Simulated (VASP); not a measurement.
# MnRh (F-43m) in VASP: equation of state

How stiff is MnRh in PBE, and what volume does it want? The cell is scaled to several volumes.

Program: VASP 6.6.1. These are calculated values, not measurements. Logs are shortened: lines on timing, memory, paths and dates and some standing lists are left out, and cuts for length are marked.

**1. The crystal as given**

It takes space group F-43m (No. 216, cubic). Conventional cell: a = 4.504 Å, b = 4.504 Å, c = 4.504 Å, α = 90.00°, β = 90.00°, γ = 90.00°. Mn (site symmetry -43m) is surrounded by 4 Rh at 1.95 Å. Rh (site symmetry -43m) is surrounded by 4 Mn at 1.95 Å.

The cell was built by a generator and needn't be a form met in nature.

**2. Equation of state, PBE, collinear spin, ferromagnetic start, 10.74 Å³/atom (volume scaled by 0.94)**

The input, INCAR:

```
SYSTEM = MnRh
PREC = Accurate
ENCUT = 520
EDIFF = 1E-7
ISMEAR = -1
SIGMA = 0.05
LREAL = .False.
LASPH = .True.
NELM = 120
ALGO = Normal
ISIF = 2
LWAVE = .False.
LCHARG = .False.
ISPIN = 2
MAGMOM = 4 0.6
LORBIT = 11
LMAXMIX = 4
GGA = PE
NBANDS = 25
```

The input, KPOINTS:

```
regular mesh
0
Gamma
  10 10 10
  0 0 0
```

The input, POSCAR:

```
MnRh
1.0
    0.0000000000      2.2060987507      2.2060987507
    2.2060987507      0.0000000000      2.2060987507
    2.2060987507      2.2060987507      0.0000000000
Mn Rh
1 1
Direct
    0.0000000000      0.0000000000      0.0000000000
    0.7500000000      0.7500000000      0.7500000000
```

Potentials or basis: VASP PAW PBE potentials, release 64 (Mn_pv, Rh_pv).

Started as:

```bash
$ cat potpaw_PBE.64/Mn_pv/POTCAR potpaw_PBE.64/Rh_pv/POTCAR > POTCAR
$ mpirun -np 1 vasp_std > vasp.out
```

OUTCAR:

```text
SYSTEM = MnRh
   PREC = Accurate
   ENCUT = 520
   EDIFF = 1E-7
   ISMEAR = -1
   LREAL = .False.
   LASPH = .True.
   NELM = 120
   ISIF = 2
   ISPIN = 2
   LORBIT = 11
   GGA = PE

 Found     47 irreducible k-points:

 Following reciprocal coordinates:
            Coordinates               Weight
  0.000000  0.000000  0.000000      1.000000
  0.100000  0.000000  0.000000      8.000000
  0.200000  0.000000  0.000000      8.000000
  0.300000  0.000000  0.000000      8.000000
  0.400000  0.000000  0.000000      8.000000
  0.500000  0.000000  0.000000      4.000000
   k-points           NKPTS =     47   k-points in BZ     NKDIM =     47   number of bands    NBANDS=     25
   number of dos      NEDOS =    301   number of ions     NIONS =      2
   total plane-waves  NPLWV =  13824
   dimension x,y,z NGX =    24 NGY =   24 NGZ =   24
   dimension x,y,z NGXF=    48 NGYF=   48 NGZF=   48
   ions per type =               1   1
   NGX,Y,Z   is equivalent  to a cutoff of  12.79, 12.79, 12.79 a.u.
   NGXF,Y,Z  is equivalent  to a cutoff of  25.58, 25.58, 25.58 a.u.
 SYSTEM =  MnRh
   PREC   = accura    normal or accurate (medium, high low for compatibility)
   ISTART =      0    job   : 0-new  1-cont  2-samecut
   ICHARG =      2    charge: 1-file 2-atom 10-const
   ISPIN  =      2    spin polarized calculation?
   LNONCOLLINEAR =      F non collinear calculations
   LSORBIT =      F    spin-orbit coupling
   LASPH  =      T    aspherical Exc in radial PAW
   ENCUT  =  520.0 eV  38.22 Ry    6.18 a.u.   5.80  5.80  5.80*2*pi/ulx,y,z
   NELM   =    120;   NELMIN=  2; NELMDL= -5     # of ELM steps
   EDIFF  = 0.1E-06   stopping-criterion for ELM
   LREAL  =      F    real-space projection
   EDIFFG = 0.1E-05   stopping-criterion for IOM
   NSW    =      0    number of steps for IOM
   IBRION =     -1    ionic relax: 0-MD 1-quasi-New 2-CG
   NFREE  =      0    steps in history (QN), initial steepest desc. (CG)
   ISIF   =      2    stress and relaxation
   ISYM   =      2    0-nonsym 1-usesym 2-fastsym
   POTIM  = 0.5000    time-step for ionic-motion
   TEBEG  =    0.0;   TEEND  =   0.0 temperature during run
   PSTRESS=    0.0 pullay stress
   NELECT =      28.0000    total number of electrons
   NUPDOWN=      -1.0000    fix difference up-down
   EMIN   =  10.00;   EMAX   =-10.00  energy-range for DOS
   EFERMI =   0.00;   METHOD = LEGACY
   ISMEAR =    -1;   SIGMA  =   0.05  broadening in eV -4-tet -1-fermi 0-gaus
   EFERMI_NEDOS =   21; number of points for ismear=-14 and -15
   IALGO  =     38    algorithm
   IMIX   =      4    mixing-type and parameters
     AMIX     =   0.40;   BMIX     =  1.00
     AMIX_MAG =   1.60;   BMIX_MAG =  1.00
  volume/ion in A,a.u.               =      10.74        72.46
  Fermi-wavevector in a.u.,A,eV,Ry     =   1.788515  3.379803 43.522119  3.198786
  Thomas-Fermi vector in A             =   2.851676
   LORBIT       =     11    0 simple, 1 ext, 2 COOP (PROOUT), +10 PAW based schemes
   GGA     = PE    functional components
   LHFCALC =     F    Hartree Fock is set to
   AEXX    =    0.0000 exact exchange contribution
   IVDW    =     0    specifies the selected vdW correction
   LEPSILON=     F    determine dielectric tensor
   LRPA    =     F    only Hartree local field effects (RPA)
 spin polarized calculation
  energy-cutoff  :      520.00
  volume of cell :       21.47
 maximum number of plane-waves:       589
   NGX = 11   NGY = 11   NGZ = 11

 number of electron      27.9999998 magnetization      -0.0000157

 number of electron      27.9999998 magnetization       0.0000187

 Free energy of the ion-electron system (eV)
  ---------------------------------------------------
  ext. energy  EPLUGINS =         0.00000000
  ---------------------------------------------------
  free energy    TOTEN  =        -7.41271866 eV

  energy without entropy =       -7.39928963  energy(sigma->0) =       -7.40600414

 E-fermi :  14.2512     XC(G=0): -14.4505

 val. band max:       14.2487893651   @ k =   0.3000   0.2000   0.0000
 cond. band min:      14.2641187572   @ k =   0.3000   0.1000   0.0000
 fundamental gap:      0.0153293921
 Fermi energy:        14.2512103261

 spin component 1

 k-point     1 :       0.0000    0.0000    0.0000
  band No.  band energies     occupation
      1     -35.3638      1.00000
      2     -35.3638      1.00000
      3     -35.3638      1.00000
      4     -32.9638      1.00000
      5     -32.9638      1.00000
      6     -32.9638      1.00000
[... 17 lines left out ...]
     24      35.4659      0.00000
     25      35.4659      0.00000
[... 117 lines left out ...]
      3     -35.4485      1.00000
      4     -32.8718      1.00000
      5     -32.6093      1.00000
      6     -32.6093      1.00000
[... 17 lines left out ...]
     24      33.5375      0.00000
     25      39.8192      0.00000

 [... further k-points ...]

 spin component 2

 k-point     1 :       0.0000    0.0000    0.0000
  band No.  band energies     occupation
      1     -35.3638      1.00000
      2     -35.3638      1.00000
      3     -35.3638      1.00000
      4     -32.9638      1.00000
      5     -32.9638      1.00000
      6     -32.9638      1.00000
[... 17 lines left out ...]
     24      35.4659      0.00000
     25      35.4659      0.00000
[... 117 lines left out ...]
      3     -35.4485      1.00000
      4     -32.8718      1.00000
      5     -32.6093      1.00000
      6     -32.6093      1.00000
[... 17 lines left out ...]
     24      33.5375      0.00000
     25      39.8192      0.00000

 [... further k-points ...]

------------------------ aborting loop because EDIFF is reached ----------------------------------------

  FORCE on cell =-STRESS in cart. coord.  units (eV):
  Direction    XX          YY          ZZ          XY          YZ          ZX
  --------------------------------------------------------------------------------------
  -------------------------------------------------------------------------------------
  Total       32.7637046     32.7637046     32.7637046      0.0000000      0.0000000     -0.0000000
  in kB     2444.5489777   2444.5489777   2444.5489777      0.0000000      0.0000000     -0.0000000
  external PRESSURE =    2444.5489777 kB  Pullay stress =       0.0000000 kB

 VOLUME and BASIS-vectors are now :
 -----------------------------------------------------------------------------
  energy-cutoff  :      520.00
  volume of cell :       21.47
      direct lattice vectors                 reciprocal lattice vectors
     0.000000000  2.206098751  2.206098751    -0.226644433  0.226644433  0.226644433
     2.206098751  0.000000000  2.206098751     0.226644433 -0.226644433  0.226644433
     2.206098751  2.206098751  0.000000000     0.226644433  0.226644433 -0.226644433

 POSITION                                       TOTAL-FORCE (eV/Angst)
 -----------------------------------------------------------------------------------
      0.00000      0.00000      0.00000        -0.000000     -0.000000     -0.000000
      3.30915      3.30915      3.30915         0.000000      0.000000      0.000000
 -----------------------------------------------------------------------------------
    total drift:                                0.000001      0.000001      0.000001

  FREE ENERGIE OF THE ION-ELECTRON SYSTEM (eV)
  ---------------------------------------------------
  free  energy   TOTEN  =        -7.4127186579 eV

  energy  without entropy=       -7.3992896286  energy(sigma->0) =       -7.40600414

 total charge

# of ion       s       p       d       tot
------------------------------------------
    1        0.640   6.617   6.079  13.336
    2        0.718   6.517   7.794  15.029
--------------------------------------------------
tot          1.358  13.134  13.874  28.366

 magnetization (x)

# of ion       s       p       d       tot
------------------------------------------
    1       -0.000   0.000   0.000   0.000
    2       -0.000   0.000  -0.000  -0.000
--------------------------------------------------
tot         -0.000   0.000   0.000   0.000
```

Run time: 32 s. Hardware: 1 thread of Intel Xeon Platinum 8488C (Sapphire Rapids), shared host; peak memory 0.17 GiB.

What came out:

```yaml
Free_energy: -7.4127 eV
Pressure: 244.5 GPa
Band_gap_on_the_k_mesh: none (metal or under the smearing width)
Net_moment: 0.00 μB per cell
Valence_electrons_inside_the_program's_atomic_spheres: Mn 13.34; Rh 15.03
```

Caveat: the starting moments collapsed, and a magnetic state may lie lower; the cell as given lies far from equilibrium.

**3. Equation of state, PBE, collinear spin, ferromagnetic start, 10.97 Å³/atom (volume scaled by 0.96)**

The input, INCAR:

```
ALGO = Normal
EDIFF = 1E-7
ENCUT = 520
GGA = PE
ISIF = 2
ISMEAR = -1
ISPIN = 2
LASPH = True
LCHARG = False
LMAXMIX = 4
LORBIT = 11
LREAL = False
LWAVE = False
MAGMOM = 4 0.6
NBANDS = 25
NELM = 120
PREC = Accurate
SIGMA = 0.05
```

The input, KPOINTS:

```
k-points
0
Gamma
  10 10 10
```

The input, POSCAR:

```
MnRh
1.0
    0.0000000000      2.2216351693      2.2216351693
    2.2216351693      0.0000000000      2.2216351693
    2.2216351693      2.2216351693      0.0000000000
Mn Rh
1 1
Direct
    0.0000000000      0.0000000000      0.0000000000
    0.7500000000      0.7500000000      0.7500000000
```

Potentials or basis: VASP PAW PBE potentials, release 64 (Mn_pv, Rh_pv).

Started as:

```bash
$ cat potpaw_PBE.64/Mn_pv/POTCAR potpaw_PBE.64/Rh_pv/POTCAR > POTCAR
$ mpirun -np 1 vasp_std > vasp.out
```

Wall time 34 s (1 thread of Intel Xeon Platinum 8488C (Sapphire Rapids), shared host); peak memory 0.17 GiB.

It converged, with:

* Free energy: -8.0799 eV
* Pressure: 223.5 GPa
* Band gap on the k mesh: none (metal or under the smearing width)
* Net moment: 0.00 μB per cell
* Valence electrons inside the program's atomic spheres: Mn 13.25; Rh 14.97

Caveat: the starting moments collapsed, and a magnetic state may lie lower; the cell as given lies far from equilibrium.

**4. Equation of state, PBE, collinear spin, ferromagnetic start, 11.19 Å³/atom (volume scaled by 0.98)**

The input, INCAR:

```
SYSTEM = MnRh
PREC     = Accurate       ! precision mode
ENCUT    = 520            ! plane-wave cutoff, eV
EDIFF    = 1E-7           ! SCF threshold, eV
ISMEAR   = -1             ! smearing method
SIGMA    = 0.05           ! smearing width, eV
LREAL    = .FALSE.        ! projectors in reciprocal space
LASPH    = .TRUE.         ! aspherical terms in the spheres
NELM     = 120            ! most SCF steps
ALGO     = Normal         ! electronic algorithm
ISIF     = 2              ! what is computed and relaxed
LWAVE    = .FALSE.        ! write WAVECAR
LCHARG   = .FALSE.        ! write CHGCAR
ISPIN    = 2              ! spin polarisation
MAGMOM   = 4 0.6          ! initial moments
LORBIT   = 11             ! projections on sites
LMAXMIX  = 4              ! l up to which the mixer works
GGA      = PE             ! functional
NBANDS   = 25             ! bands
```

The input, KPOINTS:

```
Automatic mesh
0
G
  10 10 10
  0 0 0
```

The input, POSCAR:

```
MnRh
1.0
    0.0000000000      2.2369572753      2.2369572753
    2.2369572753      0.0000000000      2.2369572753
    2.2369572753      2.2369572753      0.0000000000
Mn Rh
1 1
Direct
    0.0000000000      0.0000000000      0.0000000000
    0.7500000000      0.7500000000      0.7500000000
```

Started as:

```bash
$ cat potpaw_PBE.64/Mn_pv/POTCAR potpaw_PBE.64/Rh_pv/POTCAR > POTCAR
$ mpirun -np 1 vasp_std > vasp.out
```

Wall time 28 s (1 thread of Intel Xeon Platinum 8488C (Sapphire Rapids), shared host); peak memory 0.17 GiB.

The run converged. Its results:

```yaml
Free_energy: -8.6896 eV
Pressure: 204.2 GPa
Band_gap_on_the_k_mesh: none (metal or under the smearing width)
Net_moment: 0.00 μB per cell
Valence_electrons_inside_the_program's_atomic_spheres: Mn 13.18; Rh 14.91
```

Caveat: the starting moments collapsed, and a magnetic state may lie lower; the cell as given lies far from equilibrium.

**5. Equation of state, PBE, collinear spin, ferromagnetic start, 11.65 Å³/atom (volume scaled by 1.02)**

The input, INCAR:

```
SYSTEM = MnRh
PREC = Accurate
ENCUT = 520
EDIFF = 1E-7
ISMEAR = -1
SIGMA = 0.05
LREAL = .False.
LASPH = .True.
NELM = 100
ALGO = Normal
ISIF = 2
LWAVE = .False.
LCHARG = .False.
ISPIN = 2
MAGMOM = 4 0.6
LORBIT = 11
LMAXMIX = 4
GGA = PE
NBANDS = 25
```

The input, KPOINTS:

```
regular mesh
0
Gamma
  10 10 10
  0 0 0
```

The input, POSCAR:

```
MnRh
1.0
    0.0000000000      2.2669871308      2.2669871308
    2.2669871308      0.0000000000      2.2669871308
    2.2669871308      2.2669871308      0.0000000000
Mn Rh
1 1
Direct
    0.0000000000      0.0000000000      0.0000000000
    0.7500000000      0.7500000000      0.7500000000
```

Potentials or basis: VASP PAW PBE potentials, release 64 (Mn_pv, Rh_pv).

Started as:

```bash
$ cat potpaw_PBE.64/Mn_pv/POTCAR potpaw_PBE.64/Rh_pv/POTCAR > POTCAR
$ mpirun -np 1 vasp_std > vasp.out
```

OUTCAR:

```text
SYSTEM = MnRh
   PREC = Accurate
   ENCUT = 520
   EDIFF = 1E-7
   ISMEAR = -1
   LREAL = .False.
   LASPH = .True.
   NELM = 100
   ISIF = 2
   ISPIN = 2
   LORBIT = 11
   GGA = PE

 Found     47 irreducible k-points:

 Following reciprocal coordinates:
            Coordinates               Weight
  0.000000  0.000000  0.000000      1.000000
  0.100000  0.000000  0.000000      8.000000
  0.200000  0.000000  0.000000      8.000000
  0.300000  0.000000  0.000000      8.000000
  0.400000  0.000000  0.000000      8.000000
  0.500000  0.000000  0.000000      4.000000
   k-points           NKPTS =     47   k-points in BZ     NKDIM =     47   number of bands    NBANDS=     25
[... 430 lines left out ...]
  energy-cutoff  :      520.00
  volume of cell :       23.30
      direct lattice vectors                 reciprocal lattice vectors
     0.000000000  2.266987131  2.266987131    -0.220557053  0.220557053  0.220557053
     2.266987131  0.000000000  2.266987131     0.220557053 -0.220557053  0.220557053
     2.266987131  2.266987131  0.000000000     0.220557053  0.220557053 -0.220557053

 POSITION                                       TOTAL-FORCE (eV/Angst)
 -----------------------------------------------------------------------------------
      0.00000      0.00000      0.00000         0.000000      0.000000      0.000000
      3.40048      3.40048      3.40048        -0.000000     -0.000000     -0.000000
 -----------------------------------------------------------------------------------
    total drift:                               -0.000000     -0.000000     -0.000000

  FREE ENERGIE OF THE ION-ELECTRON SYSTEM (eV)
  ---------------------------------------------------
  free  energy   TOTEN  =        -9.7552764349 eV

  energy  without entropy=       -9.7419376013  energy(sigma->0) =       -9.74860702

 total charge

# of ion       s       p       d       tot
------------------------------------------
    1        0.602   6.543   5.884  13.029
    2        0.686   6.456   7.667  14.809
--------------------------------------------------
tot          1.288  12.999  13.551  27.838

 magnetization (x)

# of ion       s       p       d       tot
------------------------------------------
    1        0.000   0.000   0.000   0.000
    2       -0.000   0.000  -0.000  -0.000
--------------------------------------------------
tot          0.000   0.000   0.000   0.000
```

stdout:

```text
POSCAR found type information on POSCAR MnRh
 POSCAR found :  2 types and       2 ions
 scaLAPACK will be used
 LDA part: xc-table for (Slater+PW92), standard interpolation
 POSCAR, INCAR and KPOINTS ok, starting setup
 FFT: planning ... GRIDC
 FFT: planning ... GRID_SOFT
 FFT: planning ... GRID
 WAVECAR not read
 entering main loop
```

Run time: 29 s. Hardware: 1 thread of Intel Xeon Platinum 8488C (Sapphire Rapids), shared host; peak memory 0.17 GiB.

Results:

* Free energy: -9.7553 eV
* Pressure: 170.2 GPa
* Band gap on the k mesh: none (metal or under the smearing width)
* Net moment: 0.00 μB per cell
* Valence electrons inside the program's atomic spheres: Mn 13.03; Rh 14.81

Caveat: the starting moments collapsed, and a magnetic state may lie lower; the cell as given lies far from equilibrium.

**6. Equation of state, PBE, collinear spin, ferromagnetic start, 11.88 Å³/atom (volume scaled by 1.04)**

The input, INCAR:

```
ALGO = Normal
EDIFF = 1E-7
ENCUT = 520
GGA = PE
ISIF = 2
ISMEAR = -1
ISPIN = 2
LASPH = T
LCHARG = F
LMAXMIX = 4
LORBIT = 11
LREAL = F
LWAVE = F
MAGMOM = 4 0.6
NBANDS = 25
NELM = 120
PREC = Accurate
SIGMA = 0.05
```

The input, KPOINTS:

```
k-points
0
Gamma
  10 10 10
```

The input, POSCAR:

```
MnRh
1.0
    0.0000000000      2.2817082390      2.2817082390
    2.2817082390      0.0000000000      2.2817082390
    2.2817082390      2.2817082390      0.0000000000
Mn Rh
1 1
Direct
    0.0000000000      0.0000000000      0.0000000000
    0.7500000000      0.7500000000      0.7500000000
```

Potentials or basis: VASP PAW PBE potentials, release 64 (Mn_pv, Rh_pv).

Started as:

```bash
$ cat potpaw_PBE.64/Mn_pv/POTCAR potpaw_PBE.64/Rh_pv/POTCAR > POTCAR
$ mpirun -np 1 vasp_std > vasp.out
```

It took 27 s on 1 thread of Intel Xeon Platinum 8488C (Sapphire Rapids), shared host; peak memory 0.17 GiB.

It converged, with:

```
Free energy                                           : -10.2194 eV
Pressure                                              : 155.3 GPa
Band gap on the k mesh                                : none (metal or under the smearing width)
Net moment                                            : 0.00 μB per cell
Valence electrons inside the program's atomic spheres : Mn 12.96; Rh 14.76
```

Caveat: the starting moments collapsed, and a magnetic state may lie lower; the cell as given lies far from equilibrium.

**7. Equation of state, PBE, collinear spin, ferromagnetic start, 12.11 Å³/atom (volume scaled by 1.06)**

The input, INCAR:

```
PREC = Accurate
ENCUT = 520
EDIFF = 1E-7
ISMEAR = -1
SIGMA = 0.05
LREAL = False
LASPH = True
NELM = 100
ALGO = Normal
ISIF = 2
LWAVE = False
LCHARG = False
ISPIN = 2
MAGMOM = 4 0.6
LORBIT = 11
LMAXMIX = 4
GGA = PE
NBANDS = 25
```

The input, KPOINTS:

```
regular mesh
0
Gamma
  10 10 10
```

The input, POSCAR:

```
MnRh
1.0
    0.0000000000      2.2962418043      2.2962418043
    2.2962418043      0.0000000000      2.2962418043
    2.2962418043      2.2962418043      0.0000000000
Mn Rh
1 1
Direct
    0.0000000000      0.0000000000      0.0000000000
    0.7500000000      0.7500000000      0.7500000000
```

Started as:

```bash
$ cat potpaw_PBE.64/Mn_pv/POTCAR potpaw_PBE.64/Rh_pv/POTCAR > POTCAR
$ mpirun -np 1 vasp_std > vasp.out
```

It took 30 s on 1 thread of Intel Xeon Platinum 8488C (Sapphire Rapids), shared host; peak memory 0.18 GiB.

The run converged. Its results:

```
Free energy                                           : -10.6427 eV
Pressure                                              : 141.6 GPa
Band gap on the k mesh                                : none (metal or under the smearing width)
Net moment                                            : 0.00 μB per cell
Valence electrons inside the program's atomic spheres : Mn 12.89; Rh 14.71
```

Caveat: the starting moments collapsed, and a magnetic state may lie lower; the cell as given lies far from equilibrium.

**8. Equation of state, PBE, collinear spin, ferromagnetic start**

Potentials or basis: VASP PAW PBE potentials, release 64 (Mn_pv, Rh_pv).

This step only gathers the single runs of the series.

Results:

| Quantity | Value |
| --- | --- |
| Equilibrium volume | outside the volumes run |

Energy against volume, from the lowest point:
| volume (Å³/atom) | energy (meV/atom) |
| --- | --- |
| 10.737 | 1615.00 |
| 10.965 | 1281.39 |
| 11.194 | 976.52 |
| 11.422 | 697.99 |
| 11.651 | 443.69 |
| 11.879 | 211.63 |
| 12.107 | 0.00 |
